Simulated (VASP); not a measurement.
VASP input:

File KPOINTS:
```
Automatic mesh
0
Gamma
10 10 10
0 0 0
```

**POSCAR**
```
Ge
1
    0.0000000000     2.8743122363     2.8743122363
    2.8743122363     0.0000000000     2.8743122363
    2.8743122363     2.8743122363     0.0000000000
Ge
2
Direct
  0.0000000000   0.0000000000   0.0000000000
  0.2847909315   0.2847909315   0.2152090685
```

**INCAR**
```
SYSTEM = Ge
PREC = Accurate
ENCUT = 480
EDIFF = 1E-7
NELM = 100
ALGO = Normal
LREAL = .FALSE.
LASPH = .TRUE.
ISMEAR = 1
SIGMA = 0.1
GGA = PE
LMAXMIX = 4
LWAVE = .FALSE.
LCHARG = .FALSE.
ISIF = 2
```

POTCAR, in this order: Ge_d (PBE.64 set). Program: vasp_std.

Question: Write an equivalent input for Quantum ESPRESSO's pw.x.

Answer: One equivalent input (not run):
```
&CONTROL
  calculation = 'scf'
  pseudo_dir = './pseudo'
  outdir = './out'
  tprnfor = .true.
  tstress = .true.
/
&SYSTEM
  ibrav = 0
  nat = 2
  ntyp = 1
  ecutwfc = 78
  occupations = 'smearing'
  smearing = 'methfessel-paxton'
  degauss = 0.00735
  input_dft = 'pbe'
/
&ELECTRONS
  conv_thr = 7.3e-09
  electron_maxstep = 100
/
ATOMIC_SPECIES
  Ge 72.630 Ge.upf
CELL_PARAMETERS angstrom
     0.0000000    2.8743122    2.8743122
     2.8743122    0.0000000    2.8743122
     2.8743122    2.8743122    0.0000000
ATOMIC_POSITIONS crystal
  Ge   0.0000000  0.0000000  0.0000000
  Ge   0.2847909  0.2847909  0.2152091
K_POINTS automatic
  10 10 10 0 0 0
```
The two are equivalent in intent, not identical: the potentials are each code's own (VASP's PAW set, PseudoDojo norm-conserving files in pw.x), so ENCUT and ecutwfc are chosen apart and not converted; conv_thr bounds pw.x's estimated SCF error, while EDIFF bounds the energy change between steps.

The compound is Ge in the diamond structure. This cell was strained or had an atom moved on purpose.
